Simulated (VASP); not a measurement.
Level of theory: PBE GGA with spin-orbit coupling, VASP's PBE PAW potentials (set 64) (plane waves; VASP).

VASP ran on this input.

File KPOINTS:
```
Automatic
0
gamma
  8 8 2
0 0 0
```

### POSCAR
```
MoS2
1
    3.1503900000     0.0000000000     0.0000000000
   -1.5751950000     2.7283180000     0.0000000000
    0.0000000000     0.0000000000    13.0334280000
Mo S
2 4
Direct
  0.0000000000   0.0000000000   0.2500000000
  0.0000000000   0.0000000000   0.7500000000
  0.3333330000   0.6666670000   0.3677400000
  0.6666670000   0.3333330000   0.6322600000
  0.6666670000   0.3333330000   0.8677400000
  0.3333330000   0.6666670000   0.1322600000
```

### INCAR
```
SYSTEM = MoS2
PREC = Accurate; ENCUT = 300; LREAL = F
LASPH = T
EDIFF = 1E-6; NELM = 100; ALGO = Normal
LMAXMIX = 4
ISMEAR = 0; SIGMA = 0.01
GGA = PE; GGA_COMPAT = F
MAGMOM = 0.0 0.0 0.0 0.0 0.0 0.0 0.0 0.0 0.0 0.0 0.0 0.0 0.0 0.0 0.0 0.0 0.0 0.0
LSORBIT = T; LNONCOLLINEAR = T
ISIF = 2
LWAVE = F; LCHARG = F; LORBIT = 11
```

POTCAR, in this order: Mo_sv S (PBE.64 set). Program: vasp_ncl.

Problem. What will the output report for the number of irreducible k-points (NKPTS), largest plane-wave count, number of space-group operations, FFT grid (NGX, NGY, NGZ)?

Solution. 
```
Quantity                                       Value
--------------------------------------  ------------
number of irreducible k-points (NKPTS)            20
largest plane-wave count                        2704
number of space-group operations                  24
FFT grid (NGX, NGY, NGZ)                18 × 18 × 80
```

The structure comes from a computed database's MoS2 entry; how it stands against other phases isn't given here. The cell was not relaxed at this level. The run is one of a series of settings (GGA_COMPAT = .FALSE., LNONCOLLINEAR = .TRUE., LSORBIT = .TRUE., MAGMOM = 0.0 0.0 0.0 0.0 0.0 0.0 0.0 0.0 0.0 0.0 0.0 0.0 0.0 0.0 0.0 0.0 0.0 0.0, program vasp_ncl against the base run), some of them coarse on purpose.
